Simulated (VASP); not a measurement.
Computed with PBEsol GGA, VASP's PBE PAW potentials (set 64) (plane waves; VASP).

Input for VASP

**INCAR**
```
# general
SYSTEM   =  HgSe
PREC     =  Accurate
ENCUT    =  520   # plane-wave cut-off (eV)
LREAL    =  .FALSE.   # projection in real space or not
LASPH    =  .TRUE.

# electronic loop
EDIFF    =  1E-7   # SCF stop (eV)
NELM     =  100   # most electronic steps
ALGO     =  Normal
LMAXMIX  =  6   # l cut-off of mixed one-centre charges

# smearing
ISMEAR   =  1
SIGMA    =  0.1   # width (eV)

# functional
GGA      =  PS   # PBEsol

# ions
ISIF     =  2   # forces and stress, cell fixed

# output
LWAVE    =  .FALSE.
LCHARG   =  .FALSE.
```

POSCAR:
```
HgSe
6.2060990
  0.0000000000   0.4999999667   0.4999999667
  0.4999999667   0.0000000000   0.4999999667
  0.4999999667   0.4999999667   0.0000000000
Hg Se
1 1
Cart
  0.0000000000   0.0000000000   0.0000000000
  0.2499999833   0.2499999833   0.2499999833
```

KPOINTS:
```
K-points
0
Gamma
10 10 10
```

POTCAR, in this order: Hg Se (PBE.64 set). Program: vasp_std.

Output of the run:

File OSZICAR:
```
       N       E                     dE             d eps       ncg     rms          rms(c)
DAV:   1     0.114844690657E+03    0.11484E+03   -0.86166E+03  1222   0.123E+03
DAV:   2    -0.130520042924E+00   -0.11498E+03   -0.10927E+03  1382   0.281E+02
DAV:   3    -0.508445633081E+01   -0.49539E+01   -0.49341E+01  1462   0.600E+01
DAV:   4    -0.511158968288E+01   -0.27133E-01   -0.27127E-01  1292   0.452E+00
DAV:   5    -0.511174366423E+01   -0.15398E-03   -0.15398E-03  1462   0.328E-01    0.713E+00
DAV:   6    -0.481650142345E+01    0.29524E+00   -0.63937E-01  1677   0.124E+01    0.563E+00
DAV:   7    -0.480537018859E+01    0.11131E-01   -0.12064E-01  1302   0.290E+00    0.263E+00
DAV:   8    -0.480304024272E+01    0.23299E-02   -0.15148E-02  1297   0.178E+00    0.201E-01
DAV:   9    -0.480275556787E+01    0.28467E-03   -0.21329E-03  1417   0.730E-01    0.654E-02
DAV:  10    -0.480274394887E+01    0.11619E-04   -0.16658E-04  1297   0.175E-01    0.299E-02
DAV:  11    -0.480275070325E+01   -0.67544E-05   -0.38305E-05  1307   0.760E-02    0.157E-02
DAV:  12    -0.480274994157E+01    0.76168E-06   -0.54286E-06  1292   0.314E-02    0.584E-03
DAV:  13    -0.480275004020E+01   -0.98630E-07   -0.77028E-07  1262   0.650E-03
   1 F= -.48027500E+01 E0= -.48028157E+01  d E =0.196975E-03
```

### OUTCAR
```
------------------------ aborting loop because EDIFF is reached ----------------------------------------
  FORCE on cell =-STRESS in cart. coord.  units (eV):
  Direction    XX          YY          ZZ          XY          YZ          ZX
  --------------------------------------------------------------------------------------
  Total       -0.5339849     -0.5339849     -0.5339849     -0.0000000      0.0000000     -0.0000000
  in kB      -14.3167210    -14.3167210    -14.3167210     -0.0000000      0.0000000     -0.0000000
  external PRESSURE =     -14.3167210 kB  Pullay stress =       0.0000000 kB
  volume of cell :       59.76
      direct lattice vectors                 reciprocal lattice vectors
     0.000000000  3.103049293  3.103049293    -0.161131826  0.161131826  0.161131826
     3.103049293  0.000000000  3.103049293     0.161131826 -0.161131826  0.161131826
     3.103049293  3.103049293  0.000000000     0.161131826  0.161131826 -0.161131826
  FREE ENERGIE OF THE ION-ELECTRON SYSTEM (eV)
  ---------------------------------------------------
  free  energy   TOTEN  =        -4.8027500402 eV

  energy  without entropy=       -4.8029470153  energy(sigma->0) =       -4.80281570
```
(Selected blocks of OUTCAR.)

The compound is HgSe in the zinc blende structure. This cell is one point of a volume scan, at 1.03 of the reference volume.
